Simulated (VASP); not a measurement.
Calculation: PBEsol GGA, VASP's PBE PAW potentials (set 64) (plane waves; VASP). For the alloy's cell: Settings: 400 eV cut-off, 6×6×11 Γ-centred mesh, tetrahedra with Blöchl corrections, potentials Ga_d Sb P.

```csv
end member,E (eV/atom),V (Å³/atom),gap (eV)
GaP (zinc blende),-4.9607,20.04,1.45
GaSb (zinc blende),-4.0769,28.50,0.02
```

An ordered cell with a fraction 0.25 of the second end member relaxes to

```cif
data_Ga8P6Sb2
_chemical_formula_sum 'Ga8 Sb2 P6'
_space_group_name_H-M_alt 'Amm2'
_space_group_IT_number 38
_space_group_name_Hall 'A 2 -2'
_cell_length_a 3.95654
_cell_length_b 7.93304
_cell_length_c 11.22291
_cell_angle_alpha 90.000
_cell_angle_beta 90.000
_cell_angle_gamma 90.000
loop_
_atom_site_label
_atom_site_type_symbol
_atom_site_symmetry_multiplicity
_atom_site_Wyckoff_symbol
_atom_site_fract_x
_atom_site_fract_y
_atom_site_fract_z
_atom_site_occupancy
Ga1 Ga 2 a 0.00000 0.00000 0.01490 1
Ga2 Ga 4 e 0.50000 0.23564 0.24359 1
Ga3 Ga 2 a 0.00000 0.00000 0.49881 1
Sb1 Sb 2 b 0.50000 0.50000 0.37415 1
P1 P 4 d 0.00000 0.24997 0.12525 1
P2 P 2 b 0.50000 0.50000 0.87445 1
```
(The calculation used a cell of 8 atoms; values per cell refer to that cell.)

Unless said otherwise, spin-orbit coupling is left out, though it shifts the bands of the heavy elements here.

Estimate the mixing energy, the deviation from a linear volume and the gap.

Its energy is -4.6748 eV/atom, so the mixing energy is 65 meV/atom. The volume of 22.02 Å³/atom lies -0.6 % from the linear mean. The gap is 0.03 eV against a linear mean of 1.09 eV, a bowing parameter of 5.6 eV for this ordering.
